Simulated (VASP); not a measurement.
Consider the following.

```xyz
1
Lattice="-1.6250 1.6250 2.4750 1.6250 -1.6250 2.4750 1.6250 1.6250 -2.4750" Properties=species:S:1:pos:R:3 pbc="T T T"
In     0.0000     0.0000     0.0000
```

Method: vdW-DF2, VASP's PBE PAW potentials (set 64) (plane waves; VASP). Run with 520 eV cut-off, 14×14×14 Γ-centred mesh, first-order Methfessel-Paxton smearing of 0.10 eV, potentials In_d.

Energy and stress use the plane-wave basis of the starting cell.

Question: The ions, cell shape and volume are relaxed. Predict the relaxed structure.

Answer: 
```xyz
1
Lattice="-1.7146 1.7146 2.7949 1.7146 -1.7146 2.7949 1.7146 1.7146 -2.7949" Properties=species:S:1:pos:R:3 pbc="T T T"
In     0.0000     0.0000     0.0000
```
Space group I4/mmm (139), at a tolerance of 0.03 Å.

Question: How do energy and volume change from the first to the last step?

Answer: The energy (σ→0) changes by -134.4 meV/atom and the volume by +25.7 %, in 11 ionic steps.

```tsv
step	E(σ→0) (eV)	max force (eV/Å)	pressure (GPa)	volume (Å³)
1	0.9489	0.000	7.96	26.14
2	0.8224	0.000	1.00	31.37
3	0.8192	0.000	-0.45	33.66
4	0.8180	0.000	-0.03	32.90
5	0.8180	0.000	0.06	32.75
6	0.8179	0.000	0.05	32.76
7	0.8173	0.000	0.03	32.76
8	0.8162	0.000	0.03	32.76
9	0.8145	0.000	0.08	32.74
10	0.8147	0.000	-0.17	33.15
11	0.8145	0.000	0.01	32.87
```

The compound is In in the bct structure. This run relaxes it. Symmetry was kept, so distortions that lower it aren't found.
